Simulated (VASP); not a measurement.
# TaRu (Fm-3m) in VASP: single point with r2SCAN

Aim: the single point of TaRu with r2SCAN.

Everything below comes from runs of VASP 6.6.1. Logs are shortened: lines on timing, memory, paths and dates and some standing lists are left out, and cuts for length are marked.

## Step 1: The cell of the first run

Symmetry: Fm-3m, No. 225, cubic system. The conventional cell has a = 5.168 Å, b = 5.168 Å, c = 5.168 Å, α = 90.00°, β = 90.00°, γ = 90.00°. Ta (site symmetry m-3m) has 6 Ru at 2.58 Å within 3.4 Å. Ru (site symmetry m-3m) has 6 Ta at 2.58 Å within 3.4 Å.

## Step 2: Single point, r2SCAN

The input, POSCAR:

```
TaRu
1.0
    0.0000000000      2.5841313914      2.5841313914
    2.5841313914      0.0000000000      2.5841313914
    2.5841313914      2.5841313914      0.0000000000
Ta Ru
1 1
Direct
    0.0000000000      0.0000000000      0.0000000000
    0.5000000000      0.5000000000      0.5000000000
```

The input, INCAR.step1:

```
ALGO = Normal ; EDIFF = 1E-4
ENCUT = 520 ; GGA = PE
ISMEAR = 0 ; LASPH = True
LCHARG = False ; LREAL = False
LWAVE = True ; NBANDS = 20
NELM = 100 ; PREC = Accurate
SIGMA = 0.1
```

The input, INCAR.step2:

```
ALGO = Normal ; EDIFF = 1E-7
ENCUT = 520 ; ISIF = 2
ISMEAR = 0 ; ISTART = 1
LASPH = True ; LCHARG = False
LMIXTAU = True ; LREAL = False
LWAVE = False ; METAGGA = R2SCAN
NBANDS = 20 ; NELM = 100
PREC = Accurate ; SIGMA = 0.1
```

The input, KPOINTS:

```
k-points
0
Gamma
  6 6 6
```

Potentials or basis: VASP PAW PBE potentials, release 64 (Ta_pv, Ru_pv).

The run is started by

```console
cat potpaw_PBE.64/Ta_pv/POTCAR potpaw_PBE.64/Ru_pv/POTCAR > POTCAR
cp INCAR.step1 INCAR
mpirun -np 1 vasp_std > vasp.out
cp INCAR.step2 INCAR
mpirun -np 1 vasp_std > vasp.out
```

OUTCAR:

```text
EDIFF = 1E-7
   ENCUT = 520
   ISIF = 2
   ISMEAR = 0
   ISTART = 1
   LASPH = True
   LREAL = False
   METAGGA = R2SCAN
   NELM = 100
   PREC = Accurate

 ion  position               nearest neighbor table
   1  0.000  0.000  0.000-   2 2.58   2 2.58   2 2.58   2 2.58   2 2.58   2 2.58
   2  0.500  0.500  0.500-   1 2.58   1 2.58   1 2.58   1 2.58   1 2.58   1 2.58

  LATTYP: Found a face centered cubic cell.
 ALAT       =     5.1682627828

  Lattice vectors:

 A1 = (   0.0000000000,   2.5841313914,   2.5841313914)
 A2 = (   2.5841313914,   0.0000000000,   2.5841313914)
 A3 = (   2.5841313914,   2.5841313914,   0.0000000000)

Analysis of symmetry for initial positions (statically):
=====================================================================
 Subroutine PRICEL returns:
 Original cell was already a primitive cell.

 Routine SETGRP: Setting up the symmetry group for a
 face centered cubic supercell.

 Subroutine GETGRP returns: Found 48 space group operations
 (whereof 48 operations were pure point group operations)
 out of a pool of 48 trial point group operations.

The static configuration has the point symmetry O_h .

Analysis of symmetry for dynamics (positions and initial velocities):
=====================================================================
 Subroutine PRICEL returns:
 Original cell was already a primitive cell.

 Routine SETGRP: Setting up the symmetry group for a
 face centered cubic supercell.

 Subroutine GETGRP returns: Found 48 space group operations
 (whereof 48 operations were pure point group operations)
 out of a pool of 48 trial point group operations.

The dynamic configuration has the point symmetry O_h .

 Subroutine INISYM returns: Found 48 space group operations
 (whereof 48 operations are pure point group operations),
 and found     1 'primitive' translations

----------------------------------------------------------------------------------------

                                     Primitive cell

  volume of cell :      34.5123

  direct lattice vectors                    reciprocal lattice vectors
     0.000000000  2.584131391  2.584131391    -0.193488613  0.193488613  0.193488613
     2.584131391  0.000000000  2.584131391     0.193488613 -0.193488613  0.193488613
     2.584131391  2.584131391  0.000000000     0.193488613  0.193488613 -0.193488613

  length of vectors
[... 67 lines left out ...]
   ISPIN  =      1    spin polarized calculation?
   LNONCOLLINEAR =      F non collinear calculations
   LSORBIT =      F    spin-orbit coupling
   LASPH  =      T    aspherical Exc in radial PAW
   ENCUT  =  520.0 eV  38.22 Ry    6.18 a.u.   6.79  6.79  6.79*2*pi/ulx,y,z
   NELM   =    100;   NELMIN=  2; NELMDL=  0     # of ELM steps
   EDIFF  = 0.1E-06   stopping-criterion for ELM
   LREAL  =      F    real-space projection
   EDIFFG = 0.1E-05   stopping-criterion for IOM
   NSW    =      0    number of steps for IOM
   IBRION =     -1    ionic relax: 0-MD 1-quasi-New 2-CG
   NFREE  =      0    steps in history (QN), initial steepest desc. (CG)
   ISIF   =      2    stress and relaxation
   ISYM   =      2    0-nonsym 1-usesym 2-fastsym
   POTIM  = 0.5000    time-step for ionic-motion
   TEBEG  =    0.0;   TEEND  =   0.0 temperature during run
   PSTRESS=    0.0 pullay stress
   NELECT =      25.0000    total number of electrons
   NUPDOWN=      -1.0000    fix difference up-down
   EMIN   =  10.00;   EMAX   =-10.00  energy-range for DOS
   EFERMI =   0.00;   METHOD = LEGACY
   ISMEAR =     0;   SIGMA  =   0.10  broadening in eV -4-tet -1-fermi 0-gaus
   EFERMI_NEDOS =   21; number of points for ismear=-14 and -15
   IALGO  =     38    algorithm
   IMIX   =      4    mixing-type and parameters
     AMIX     =   0.40;   BMIX     =  1.00
     AMIX_MAG =   1.60;   BMIX_MAG =  1.00
  volume/ion in A,a.u.               =      17.26       116.45
  Fermi-wavevector in a.u.,A,eV,Ry     =   1.470269  2.778406 29.411606  2.161692
  Thomas-Fermi vector in A             =   2.585546
   LORBIT       =      0    0 simple, 1 ext, 2 COOP (PROOUT), +10 PAW based schemes
   METAGGA = R2SCAN    functional components
   LHFCALC =     F    Hartree Fock is set to
   AEXX    =    0.0000 exact exchange contribution
   IVDW    =     0    specifies the selected vdW correction
   LEPSILON=     F    determine dielectric tensor
   LRPA    =     F    only Hartree local field effects (RPA)
 non-spin polarized calculation
 Gauss-broadening in eV      SIGMA  =   0.10
  energy-cutoff  :      520.00
  volume of cell :       34.51
 maximum number of plane-waves:       941
   NGX = 13   NGY = 13   NGZ = 13

 number of electron      24.9999996 magnetization

 Free energy of the ion-electron system (eV)
  ---------------------------------------------------
  ext. energy  EPLUGINS =         0.00000000
  ---------------------------------------------------
  free energy    TOTEN  =       -73.33930522 eV

  energy without entropy =      -73.32699283  energy(sigma->0) =      -73.33314903

 E-fermi :   7.9127     XC(G=0): -13.7110

 val. band max:        7.5580731049   @ k =  -0.3333   0.3333   0.1667
 cond. band min:       7.9196884161   @ k =  -0.3333   0.1667   0.0000
 fundamental gap:      0.3616153112
 Fermi energy:         7.9127007702

 k-point     1 :       0.0000    0.0000    0.0000
  band No.  band energies     occupation
      1     -35.7779      2.00000
      2     -35.7779      2.00000
      3     -35.7779      2.00000
      4     -28.1356      2.00000
      5     -28.1356      2.00000
      6     -28.1356      2.00000
[... 357 lines left out ...]
     19      15.9854      0.00000
     20      17.6023      0.00000

------------------------ aborting loop because EDIFF is reached ----------------------------------------

  FORCE on cell =-STRESS in cart. coord.  units (eV):
  Direction    XX          YY          ZZ          XY          YZ          ZX
  --------------------------------------------------------------------------------------
  -------------------------------------------------------------------------------------
  Total        0.2673514      0.2673514      0.2673514      0.0000000      0.0000000      0.0000000
  in kB       12.4113584     12.4113584     12.4113584      0.0000000      0.0000000      0.0000000
  external PRESSURE =      12.4113584 kB  Pullay stress =       0.0000000 kB

 VOLUME and BASIS-vectors are now :
 -----------------------------------------------------------------------------
  energy-cutoff  :      520.00
  volume of cell :       34.51
      direct lattice vectors                 reciprocal lattice vectors
     0.000000000  2.584131391  2.584131391    -0.193488613  0.193488613  0.193488613
     2.584131391  0.000000000  2.584131391     0.193488613 -0.193488613  0.193488613
     2.584131391  2.584131391  0.000000000     0.193488613  0.193488613 -0.193488613

 POSITION                                       TOTAL-FORCE (eV/Angst)
 -----------------------------------------------------------------------------------
      0.00000      0.00000      0.00000        -0.000000     -0.000000     -0.000000
      2.58413      2.58413      2.58413         0.000000      0.000000      0.000000
 -----------------------------------------------------------------------------------
    total drift:                                0.000000      0.000000      0.000000

  FREE ENERGIE OF THE ION-ELECTRON SYSTEM (eV)
  ---------------------------------------------------
  free  energy   TOTEN  =       -73.3393052236 eV

  energy  without entropy=      -73.3269928336  energy(sigma->0) =      -73.33314903
```

OSZICAR.step1:

```text
N       E                     dE             d eps       ncg     rms          rms(c)
DAV:   1     0.227027762311E+03    0.22703E+03   -0.14453E+04   640   0.129E+03
DAV:   2    -0.156189419447E+02   -0.24265E+03   -0.23696E+03   708   0.389E+02
DAV:   3    -0.212648248937E+02   -0.56459E+01   -0.55918E+01   712   0.606E+01
DAV:   4    -0.213113730526E+02   -0.46548E-01   -0.46532E-01   768   0.547E+00
DAV:   5    -0.213122084837E+02   -0.83543E-03   -0.83474E-03   728   0.597E-01    0.157E+01
DAV:   6    -0.206053779934E+02    0.70683E+00   -0.26078E+00   672   0.940E+00    0.877E+00
DAV:   7    -0.204671821668E+02    0.13820E+00   -0.20759E+00   680   0.941E+00    0.414E+00
DAV:   8    -0.203504703075E+02    0.11671E+00   -0.46556E-01   668   0.393E+00    0.646E-01
DAV:   9    -0.203496168175E+02    0.85349E-03   -0.10810E-02   688   0.861E-01    0.167E-01
DAV:  10    -0.203496645967E+02   -0.47779E-04   -0.26619E-04   728   0.128E-01
   1 F= -.20349665E+02 E0= -.20343605E+02  d E =-.121198E-01
```

Run time: 55 s. Hardware: 1 thread of Intel Xeon Platinum 8488C (Sapphire Rapids), shared host; peak memory 0.16 GiB.

What came out:

- Free energy: -73.3393 eV
- Pressure: 1.2 GPa

Caveat: the PAW data sets were made with another functional, which shifts forces and pressure a little; spin-orbit coupling is left out, which moves the levels of the heavy elements.
